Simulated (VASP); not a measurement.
# LaAg (Pm-3m) in VASP: a series of runs, part 2 of 2

VASP 6.6.1. The steps go on from the part before.

### 4 Single point, r2SCAN

This run uses another cell than the first one, of 27.95 Å³/atom.

The input, POSCAR:

```
LaAg
1.0
    3.8236602473      0.0000000000      0.0000000000
    0.0000000000      3.8236602473      0.0000000000
    0.0000000000      0.0000000000      3.8236602473
La Ag
1 1
Direct
    0.0000000000      0.0000000000      0.0000000000
    0.5000000000      0.5000000000      0.5000000000
```

The input, INCAR.step1:

```
SYSTEM = LaAg
PREC     = Accurate       ! precision mode
ENCUT    = 520            ! plane-wave cutoff, eV
ISMEAR   = -1             ! smearing method
SIGMA    = 0.1            ! smearing width, eV
LREAL    = .False.        ! projectors in reciprocal space
LASPH    = .True.         ! aspherical terms in the spheres
NELM     = 100            ! most SCF steps
NBANDS   = 18             ! bands
GGA      = PE             ! functional
ALGO     = Normal         ! electronic algorithm
EDIFF    = 1E-4           ! SCF threshold, eV
LWAVE    = .True.         ! write WAVECAR
LCHARG   = .False.        ! write CHGCAR
```

The input, INCAR.step2:

```
SYSTEM = LaAg
PREC     = Accurate       ! precision mode
ENCUT    = 520            ! plane-wave cutoff, eV
EDIFF    = 1E-7           ! SCF threshold, eV
ISMEAR   = -1             ! smearing method
SIGMA    = 0.1            ! smearing width, eV
LREAL    = .False.        ! projectors in reciprocal space
LASPH    = .True.         ! aspherical terms in the spheres
NELM     = 100            ! most SCF steps
ALGO     = Normal         ! electronic algorithm
ISIF     = 2              ! what is computed and relaxed
LWAVE    = .False.        ! write WAVECAR
LCHARG   = .False.        ! write CHGCAR
METAGGA  = R2SCAN         ! meta-GGA
LMIXTAU  = .True.       
NBANDS   = 18             ! bands
ISTART   = 1
```

The input, KPOINTS:

```
regular mesh
0
Gamma
  6 6 6
  0 0 0
```

Potentials or basis: VASP PAW PBE potentials, release 64 (La, Ag).

Started as:

```bash
> cat potpaw_PBE.64/La/POTCAR potpaw_PBE.64/Ag/POTCAR > POTCAR
> cp INCAR.step1 INCAR
> mpirun -np 1 vasp_std > vasp.out
> cp INCAR.step2 INCAR
> mpirun -np 1 vasp_std > vasp.out
```

OUTCAR:

```text
SYSTEM = LaAg
   PREC = Accurate
   ENCUT = 520
   EDIFF = 1E-7
   ISMEAR = -1
   LREAL = .False.
   LASPH = .True.
   NELM = 100
   ISIF = 2
   METAGGA = R2SCAN
   ISTART = 1

 ion  position               nearest neighbor table
   1  0.000  0.000  0.000-   2 3.31   2 3.31   2 3.31   2 3.31   2 3.31   2 3.31   2 3.31   2 3.31

   2  0.500  0.500  0.500-   1 3.31   1 3.31   1 3.31   1 3.31   1 3.31   1 3.31   1 3.31   1 3.31

  LATTYP: Found a simple cubic cell.
 ALAT       =     3.8236602473

[... 600 lines left out ...]

------------------------ aborting loop because EDIFF is reached ----------------------------------------

  FORCE on cell =-STRESS in cart. coord.  units (eV):
  Direction    XX          YY          ZZ          XY          YZ          ZX
  --------------------------------------------------------------------------------------
  -------------------------------------------------------------------------------------
  Total       -0.0303876     -0.0303876     -0.0303876      0.0000000      0.0000000      0.0000000
  in kB       -0.8709005     -0.8709005     -0.8709005      0.0000000      0.0000000      0.0000000
  external PRESSURE =      -0.8709005 kB  Pullay stress =       0.0000000 kB

 VOLUME and BASIS-vectors are now :
 -----------------------------------------------------------------------------
  energy-cutoff  :      520.00
  volume of cell :       55.90
      direct lattice vectors                 reciprocal lattice vectors
     3.823660247  0.000000000  0.000000000     0.261529512  0.000000000  0.000000000
     0.000000000  3.823660247  0.000000000     0.000000000  0.261529512  0.000000000
     0.000000000  0.000000000  3.823660247     0.000000000  0.000000000  0.261529512

 POSITION                                       TOTAL-FORCE (eV/Angst)
 -----------------------------------------------------------------------------------
      0.00000      0.00000      0.00000         0.000000      0.000000      0.000000
      1.91183      1.91183      1.91183         0.000000      0.000000      0.000000
 -----------------------------------------------------------------------------------
    total drift:                               -0.000000      0.000000     -0.000000

  FREE ENERGIE OF THE ION-ELECTRON SYSTEM (eV)
  ---------------------------------------------------
  free  energy   TOTEN  =       -51.6485849918 eV

  energy  without entropy=      -51.5847530585  energy(sigma->0) =      -51.61666903
```

Run time: 56 s. Hardware: 1 thread of Intel Xeon Platinum 8488C (Sapphire Rapids), shared host; peak memory 0.18 GiB.

What came out:

* Free energy: -51.6486 eV
* Pressure: -0.1 GPa
* Band gap on the k mesh: zero (bands 11 and 12 overlap by 2.61 eV)

Levels at points of the mesh, in eV from the Fermi level:
| k point | band 9 | band 10 | band 11 | band 12 | band 13 | band 14 |
| --- | --- | --- | --- | --- | --- | --- |
| (0.00, 0.00, 0.00) | -4.83 | -4.83 | 0.31 | 0.31 | 1.80 | 1.80 |
| (0.50, 0.00, 0.00) | -4.78 | -2.20 | -1.98 | 0.10 | 1.44 | 1.44 |
| (0.50, 0.50, 0.00) | -4.45 | -2.69 | 0.89 | 0.89 | 1.03 | 1.81 |
| (0.50, 0.50, 0.50) | -4.44 | -1.72 | -1.72 | -1.72 | 0.21 | 1.88 |

Caveat: the PAW data sets were made with another functional, which shifts forces and pressure a little; spin-orbit coupling is left out, which moves the levels of the heavy elements.

### 5 Single point, r2SCAN

This run uses another cell than the first one, of 28.23 Å³/atom.

The input, POSCAR:

```
LaAg
1.0
    3.8363635308      0.0000000000      0.0000000000
    0.0000000000      3.8363635308      0.0000000000
    0.0000000000      0.0000000000      3.8363635308
La Ag
1 1
Direct
    0.0000000000      0.0000000000      0.0000000000
    0.5000000000      0.5000000000      0.5000000000
```

The input, INCAR.step1:

```
PREC     = Accurate       # precision mode
ENCUT    = 520            # plane-wave cutoff, eV
ISMEAR   = -1             # smearing method
SIGMA    = 0.1            # smearing width, eV
LREAL    = F              # projectors in reciprocal space
LASPH    = T              # aspherical terms in the spheres
NELM     = 60             # most SCF steps
NBANDS   = 18             # bands
GGA      = PE             # functional
ALGO     = Normal         # electronic algorithm
EDIFF    = 1E-4           # SCF threshold, eV
LWAVE    = T              # write WAVECAR
LCHARG   = F              # write CHGCAR
```

The input, INCAR.step2:

```
PREC     = Accurate       # precision mode
ENCUT    = 520            # plane-wave cutoff, eV
EDIFF    = 1E-6           # SCF threshold, eV
ISMEAR   = -1             # smearing method
SIGMA    = 0.1            # smearing width, eV
LREAL    = F              # projectors in reciprocal space
LASPH    = T              # aspherical terms in the spheres
NELM     = 60             # most SCF steps
ALGO     = Normal         # electronic algorithm
ISIF     = 2              # what is computed and relaxed
LWAVE    = F              # write WAVECAR
LCHARG   = T              # write CHGCAR
METAGGA  = R2SCAN         # meta-GGA
LMIXTAU  = T            
LELF     = T              # ELF
LVHAR    = T            
NBANDS   = 18             # bands
ISTART   = 1
```

The input, KPOINTS:

```
regular mesh
0
Gamma
  6 6 6
```

Potentials or basis: VASP PAW PBE potentials, release 64 (La, Ag).

Started as:

```bash
> cat potpaw_PBE.64/La/POTCAR potpaw_PBE.64/Ag/POTCAR > POTCAR
> cp INCAR.step1 INCAR
> mpirun -np 1 vasp_std > vasp.out
> cp INCAR.step2 INCAR
> mpirun -np 1 vasp_std > vasp.out
```

OUTCAR:

```text
PREC = Accurate
   ENCUT = 520
   EDIFF = 1E-6
   ISMEAR = -1
   LREAL = F
   LASPH = T
   NELM = 60
   ISIF = 2
   METAGGA = R2SCAN
   ISTART = 1

 ion  position               nearest neighbor table
   1  0.000  0.000  0.000-   2 3.32   2 3.32   2 3.32   2 3.32   2 3.32   2 3.32   2 3.32   2 3.32

   2  0.500  0.500  0.500-   1 3.32   1 3.32   1 3.32   1 3.32   1 3.32   1 3.32   1 3.32   1 3.32

  LATTYP: Found a simple cubic cell.
 ALAT       =     3.8363635308

  Lattice vectors:

 A1 = (   3.8363635308,   0.0000000000,   0.0000000000)
 A2 = (   0.0000000000,   3.8363635308,   0.0000000000)
 A3 = (   0.0000000000,   0.0000000000,   3.8363635308)

Analysis of symmetry for initial positions (statically):
=====================================================================
 Subroutine PRICEL returns:
 Original cell was already a primitive cell.

 Routine SETGRP: Setting up the symmetry group for a
 simple cubic supercell.

 Subroutine GETGRP returns: Found 48 space group operations
 (whereof 48 operations were pure point group operations)
 out of a pool of 48 trial point group operations.

The static configuration has the point symmetry O_h .

Analysis of symmetry for dynamics (positions and initial velocities):
=====================================================================
 Subroutine PRICEL returns:
 Original cell was already a primitive cell.

 Routine SETGRP: Setting up the symmetry group for a
 simple cubic supercell.

 Subroutine GETGRP returns: Found 48 space group operations
 (whereof 48 operations were pure point group operations)
 out of a pool of 48 trial point group operations.

The dynamic configuration has the point symmetry O_h .

 Subroutine INISYM returns: Found 48 space group operations
 (whereof 48 operations are pure point group operations),
 and found     1 'primitive' translations

----------------------------------------------------------------------------------------

                                     Primitive cell
[... 103 lines left out ...]
   IALGO  =     38    algorithm
   IMIX   =      4    mixing-type and parameters
     AMIX     =   0.40;   BMIX     =  1.00
     AMIX_MAG =   1.60;   BMIX_MAG =  1.00
  volume/ion in A,a.u.               =      28.23       190.51
  Fermi-wavevector in a.u.,A,eV,Ry     =   1.195719  2.259582 19.452863  1.429745
  Thomas-Fermi vector in A             =   2.331678
   LORBIT       =      0    0 simple, 1 ext, 2 COOP (PROOUT), +10 PAW based schemes
   METAGGA = R2SCAN    functional components
   LHFCALC =     F    Hartree Fock is set to
   AEXX    =    0.0000 exact exchange contribution
   IVDW    =     0    specifies the selected vdW correction
   LEPSILON=     F    determine dielectric tensor
   LRPA    =     F    only Hartree local field effects (RPA)
 non-spin polarized calculation
  energy-cutoff  :      520.00
  volume of cell :       56.46
 maximum number of plane-waves:      1568
 NGX is ok and might be reduce to    30
   NGX = 15   NGY = 15   NGZ = 15

 number of electron      21.9999995 magnetization

 Free energy of the ion-electron system (eV)
  ---------------------------------------------------
  ext. energy  EPLUGINS =         0.00000000
  ---------------------------------------------------
  free energy    TOTEN  =       -51.64752026 eV

  energy without entropy =      -51.58412322  energy(sigma->0) =      -51.61582174

 E-fermi :   7.8482     XC(G=0): -10.8976

 val. band max:        7.8373300557   @ k =   0.5000   0.5000   0.1667
 cond. band min:       7.9116725241   @ k =   0.5000   0.3333   0.1667
 fundamental gap:      0.0743424683
 Fermi energy:         7.8481759512

 k-point     1 :       0.0000    0.0000    0.0000
  band No.  band energies     occupation
      1     -26.5981      2.00000
      2      -9.5557      2.00000
      3      -9.5557      2.00000
      4      -9.5557      2.00000
      5       2.4403      2.00000
      6       2.4403      2.00000
[... 397 lines left out ...]
      5       2.9515      2.00000
      6       2.9515      2.00000
[... 10 lines left out ...]
     17       9.9313      0.00000
     18       9.9313      0.00000

------------------------ aborting loop because EDIFF is reached ----------------------------------------

  FORCE on cell =-STRESS in cart. coord.  units (eV):
  Direction    XX          YY          ZZ          XY          YZ          ZX
  --------------------------------------------------------------------------------------
  -------------------------------------------------------------------------------------
  Total       -0.2161772     -0.2161772     -0.2161772     -0.0000000      0.0000000     -0.0000000
  in kB       -6.1342474     -6.1342474     -6.1342474     -0.0000000      0.0000000     -0.0000000
  external PRESSURE =      -6.1342474 kB  Pullay stress =       0.0000000 kB

 VOLUME and BASIS-vectors are now :
 -----------------------------------------------------------------------------
  energy-cutoff  :      520.00
  volume of cell :       56.46
      direct lattice vectors                 reciprocal lattice vectors
     3.836363531  0.000000000  0.000000000     0.260663514  0.000000000  0.000000000
     0.000000000  3.836363531  0.000000000     0.000000000  0.260663514  0.000000000
     0.000000000  0.000000000  3.836363531     0.000000000  0.000000000  0.260663514

 POSITION                                       TOTAL-FORCE (eV/Angst)
 -----------------------------------------------------------------------------------
      0.00000      0.00000      0.00000         0.000000      0.000000      0.000000
      1.91818      1.91818      1.91818         0.000000      0.000000      0.000000
 -----------------------------------------------------------------------------------
    total drift:                                0.000000     -0.000000      0.000000

  FREE ENERGIE OF THE ION-ELECTRON SYSTEM (eV)
  ---------------------------------------------------
  free  energy   TOTEN  =       -51.6475202595 eV

  energy  without entropy=      -51.5841232159  energy(sigma->0) =      -51.61582174
```

OUTCAR.step1:

```text
PREC = Accurate
   ENCUT = 520
   ISMEAR = -1
   LREAL = F
   LASPH = T
   NELM = 60
[... 633 lines left out ...]
 -----------------------------------------------------------------------------------
      0.00000      0.00000      0.00000         0.000000      0.000000      0.000000
      1.91818      1.91818      1.91818         0.000000      0.000000      0.000000
 -----------------------------------------------------------------------------------
    total drift:                                0.000000      0.000000      0.000000

  FREE ENERGIE OF THE ION-ELECTRON SYSTEM (eV)
  ---------------------------------------------------
  free  energy   TOTEN  =        -8.1579374096 eV

  energy  without entropy=       -8.0859871018  energy(sigma->0) =       -8.12196226
```

Wall time 87 s (1 thread of Intel Xeon Platinum 8488C (Sapphire Rapids), shared host); peak memory 0.19 GiB.

Results:

```yaml
Free_energy: -51.6475 eV
Pressure: -0.6 GPa
Band_gap_on_the_k_mesh: zero (bands 11 and 12 overlap by 2.57 eV)
```

Levels at points of the mesh, in eV from the Fermi level:
```
           k point  band 7  band 8  band 9  band 10  band 11  band 12  band 13  band 14  band 15  band 16
(0.00, 0.00, 0.00)   -5.35   -4.80   -4.80    -4.80     0.31     0.31     1.77     1.77     1.77     1.82
(0.50, 0.00, 0.00)   -4.83   -4.81   -4.75    -2.18    -1.98     0.11     1.44     1.44     1.75     1.79
(0.50, 0.50, 0.00)   -5.07   -5.07   -4.43    -2.68     0.88     0.88     1.02     1.79     1.81     1.81
(0.50, 0.50, 0.50)   -4.90   -4.42   -4.42    -1.70    -1.70    -1.70     0.21     1.85     1.85     1.85
```

Caveat: the PAW data sets were made with another functional, which shifts forces and pressure a little; spin-orbit coupling is left out, which moves the levels of the heavy elements.

### 6 Relaxation of cell and atoms, r2SCAN

This run uses another cell than the first one, of 25.74 Å³/atom.

The input, POSCAR:

```
LaAg
1.0
    3.7200000000      0.0000000000      0.0000000000
    0.0000000000      3.7200000000      0.0000000000
    0.0000000000      0.0000000000      3.7200000000
La Ag
1 1
Direct
    0.0000000000      0.0000000000      0.0000000000
    0.5000000000      0.5000000000      0.5000000000
```

The input, INCAR.step1:

```
ALGO = Normal ; EDIFF = 1E-4
ENCUT = 600 ; GGA = PE
ISMEAR = -1 ; LASPH = T
LCHARG = F ; LREAL = F
LWAVE = T ; NELM = 60
PREC = Accurate ; SIGMA = 0.1
```

The input, INCAR.step2:

```
ALGO = Normal ; EDIFF = 1E-6
EDIFFG = -0.01 ; ENCUT = 600
IBRION = 2 ; ISIF = 3
ISMEAR = -1 ; ISTART = 1
LASPH = T ; LCHARG = F
LMIXTAU = T ; LREAL = F
LWAVE = F ; METAGGA = R2SCAN
NELM = 60 ; NSW = 80
PREC = Accurate ; SIGMA = 0.1
```

The input, KPOINTS:

```
k-points
0
Gamma
  6 6 6
```

Potentials or basis: VASP PAW PBE potentials, release 64 (La, Ag).

Started as:

```bash
> cat potpaw_PBE.64/La/POTCAR potpaw_PBE.64/Ag/POTCAR > POTCAR
> cp INCAR.step1 INCAR
> mpirun -np 1 vasp_std > vasp.out
> cp INCAR.step2 INCAR
> mpirun -np 1 vasp_std > vasp.out
```

It took 3.2 min on 1 thread of Intel Xeon Platinum 8488C (Sapphire Rapids), shared host; peak memory 0.19 GiB.

Results (log left out):

```yaml
Free_energy: -51.6477 eV
Relaxed_volume: 27.90 Å³/atom
Relaxed_cell: a = 3.821 Å, b = 3.821 Å, c = 3.821 Å, α = 90.00°, β = 90.00°, γ = 90.00°
Space_group_after_relaxing_to_0.1_Å: Pm-3m (No. 221)
Energy_gained_by_relaxing: 32.8 meV/atom
Ionic_steps: 3
Pressure_after_relaxing: 0.0 GPa
Band_gap_on_the_k_mesh: zero (bands 11 and 12 overlap by 2.62 eV)
```

The path:
```tsv
step	energy change (eV)	largest force (eV/Å)	pressure (GPa)	volume (Å³)
1	0.0000	0.0000	5.21	51.48
2	-0.0522	0.0000	-1.92	57.97
3	-0.0656	0.0000	0.04	55.80
```

Final structure:
```cif
data_structure
_symmetry_space_group_name_H-M 'P 1'
_symmetry_Int_Tables_number 1
_cell_length_a 3.8212
_cell_length_b 3.8212
_cell_length_c 3.8212
_cell_angle_alpha 90.000
_cell_angle_beta 90.000
_cell_angle_gamma 90.000
_cell_volume 55.80
loop_
_atom_site_label
_atom_site_type_symbol
_atom_site_fract_x
_atom_site_fract_y
_atom_site_fract_z
_atom_site_occupancy
La1 La 0.00000 0.00000 0.00000 1
Ag1 Ag 0.50000 0.50000 0.50000 1
```

Levels at points of the mesh, in eV from the Fermi level:
| k point | band 9 | band 10 | band 11 | band 12 | band 13 | band 14 |
| --- | --- | --- | --- | --- | --- | --- |
| (0.00, 0.00, 0.00) | -4.83 | -4.83 | 0.31 | 0.31 | 1.80 | 1.80 |
| (0.50, 0.00, 0.00) | -4.78 | -2.20 | -1.97 | 0.10 | 1.45 | 1.45 |
| (0.50, 0.50, 0.00) | -4.46 | -2.70 | 0.89 | 0.89 | 1.04 | 1.82 |
| (0.50, 0.50, 0.50) | -4.44 | -1.73 | -1.73 | -1.73 | 0.22 | 1.88 |

Caveat: the PAW data sets were made with another functional, which shifts forces and pressure a little; spin-orbit coupling is left out, which moves the levels of the heavy elements.

### 7 Overview

```csv
task,cell,cutoff (eV),gap on the mesh (eV),pressure (GPa)
single point,"a = 3.811 Å, 2 atoms",520,none,0.5
single point,"a = 3.824 Å, 2 atoms",520,none,-0.1
single point,"a = 3.836 Å, 2 atoms",520,none,-0.6
relaxation of cell and atoms,"relaxed from a = 3.720 Å, 2 atoms",600,none,0.0
```

Alike in all rows: level r2SCAN; potentials or basis VASP PAW PBE potentials, release 64 (La, Ag); no spin polarisation; k mesh 6 × 6 × 6; smearing fermi-dirac 0.1 eV.

Caveats: the PAW data sets were made with another functional, which shifts forces and pressure a little; spin-orbit coupling is left out, which moves the levels of the heavy elements.

Absolute energies hang on the potentials; compare differences alone.

The gap in the log of VASP goes by the Fermi energy; the results here count the filled bands.